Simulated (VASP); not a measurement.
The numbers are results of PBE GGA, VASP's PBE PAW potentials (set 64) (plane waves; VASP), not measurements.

Input for VASP

POSCAR:
```
Ga35N35Si
1.0
  4.8683178927  -8.4321738171   0.0000000000
  4.8683178927   8.4321738171   0.0000000000
  0.0000000000   0.0000000000  10.5562839806
Ga N Si
35 35 1
Cartesian
  1.6160163996  -0.9331595154   2.6151538801
  1.6196180834   0.9386732683  10.5306346110
  1.6388102369  -0.9357817241   7.9021102588
  1.6443261608   0.9813183667   5.2145008376
  3.1382278579   1.9300051897   2.6728579517
  3.2418156164   3.7445906130  10.5331683451
  3.2827775224   1.8501152064   7.8742765924
  3.2185814134   3.7078832135   5.2233506054
  4.8580180592   4.6830240879   2.6140623477
  4.8725954631   6.5549740012  10.5468973857
  4.8753749644   4.6688474358   7.9047960276
  4.8803371201   6.5496515735   5.2751888245
  3.2364694813  -3.7446977446   2.6384271030
  3.2462584895  -1.8725019812   0.0064398600
  3.2509718537  -3.7518833564   7.9272836561
  3.2477501572  -1.8476366988   5.2991582681
  4.8489264459  -0.8888175203   2.6600287689
  4.8460076585   0.9471341258   0.0207155493
  4.8987080215  -0.9807192043   7.9411978940
  6.4379064809   1.8626945013   2.6593935329
  6.4879266689   3.7437880758   0.0072975961
  6.5428367005   1.8680663795   7.9416591287
  6.4690746706   3.7325223172   5.2993803881
  4.8319543018  -6.5519164284   2.6189936313
  4.8675523697  -4.6850481351  10.5493023109
  4.8978906022  -6.5592324379   7.9059732380
  4.8440035843  -4.6723364771   5.2833811237
  6.4654289607  -3.7255818033   2.6215905405
  6.4889922171  -1.8723540007   0.0077999591
  6.5051109202  -3.7741765130   7.9078944954
  6.5309935333  -1.8731861298   5.3058674801
  8.1105094216  -0.9373187635   2.6306249778
  8.1109502809   0.9358182126   0.0073677932
  8.1380876986  -0.9517049324   7.9344944700
  8.1328256745   0.9007488920   5.3059076584
  1.6433694030  -0.9082895354   4.6096596860
  1.5754734464   0.9331314312   1.9582877297
  1.6263568942  -0.9346783413   9.8905202794
  1.6596652934   0.9411262037   7.2060326913
  3.2206655627   3.7825805225   1.9621354583
  3.2496573383   1.8688925883   9.8627848973
  3.2601384752   3.7129350098   7.2110799874
  4.8532432973   4.6501186654   4.6089345791
  4.8657222624   6.5575141152   1.9801206110
  4.8661351945   4.6784768611   9.8923266000
  4.8880656215   6.5465649155   7.2553329021
  3.2213342948  -3.7339360344   4.6334899967
  3.2531033732  -1.8629285691   2.0088329845
  3.2402343599  -3.7464398992   9.9140796948
  3.2649233613  -1.8769772714   7.2732212505
  4.8998706440  -0.7874617522   4.7140708310
  4.7869915557   0.9811787831   2.0328964192
  4.8691901726  -0.9252951127   9.9184487032
  4.9575993678   0.8845876384   7.1762682700
  6.3790967685   1.7712491058   4.7130880325
  6.4827414697   3.7326067022   2.0094682448
  6.4790265308   1.8646385971   9.9186049995
  6.5027988134   3.7302489610   7.2730316976
  4.8369160359  -6.5423134506   4.6154254301
  4.8544296255  -4.6788011229   1.9805321826
  4.8656336643  -6.5600793671   9.8931596766
  4.8709070297  -4.6873609716   7.2631463341
  6.4631248598  -3.7323304818   4.6182764354
  6.4590750931  -1.8402687176   2.0078698841
  6.4910579763  -3.7467857144   9.8954834567
  6.5201063344  -1.8973326638   7.2781890293
  8.1343297418  -0.9502780315   4.6220816285
  8.0668953670   0.9434606038   2.0064386525
  8.1156388016  -0.9395795971   9.9176387459
  8.1473660226   0.9215818085   7.2787631697
  4.9571678504   0.8876434236   5.3932961631
```

### INCAR
```
SYSTEM=Ga35N35Si
LHYPERFINE=.TRUE.
NELMIN=4
LMAXMIX=4
GGA=PE   # PBE
PREC=Normal
EDIFF=1E-6   # SCF stop (eV)
LORBIT=11
SIGMA=0.05
LCHARG=.FALSE.
LASPH=.TRUE.
ISPIN=2   # spin-polarised
MAGMOM=71*0.0282
LREAL=Auto   # projection in real space or not
ENCUT=400
ISYM=0
NELM=100
LWAVE=.TRUE.
NUPDOWN=2
ISMEAR=0
ALGO=Fast   # Davidson, then RMM-DIIS
```

KPOINTS:
```
Automatic mesh
0
Gamma
 1 1 1
0 0 0
```

POTCAR, in this order: Ga N Si (PBE.64 set). Program: vasp_gam. Read from the step before: WAVECAR.

At this cut-off the stress carries a Pulay error, which pulls relaxed volumes low.  NUPDOWN holds the cell in a triplet, which need not be its ground state.  The supercell is sampled at Γ alone, which is coarse: total energies, pressure and levels can be off, energies of defects by several tenths of an eV.

### Question
Estimate the energy per atom (σ→0) and the pressure.

### Answer

```
Quantity                        Value
---------------------  --------------
energy per atom (σ→0)  -5982 meV/atom
pressure                    -2.11 GPa
```

**OSZICAR**
```
       N       E                     dE             d eps       ncg     rms          rms(c)
DAV:   1    -0.424743736234E+03   -0.42474E+03   -0.51214E-05   928   0.224E-02    0.107E-02
RMM:   2    -0.424743731218E+03    0.50165E-05   -0.22201E-05   760   0.741E-03    0.224E-03
RMM:   3    -0.424743731761E+03   -0.54302E-06   -0.97337E-06   780   0.482E-03    0.281E-03
RMM:   4    -0.424743731576E+03    0.18454E-06   -0.89077E-07   548   0.200E-03
   1 F= -.42474373E+03 E0= -.42474373E+03  d E =-.359268E-12  mag=     2.0000
```

The cell is a supercell with a defect, built from GaN (wurtzite): Si_Ga-vac_N.
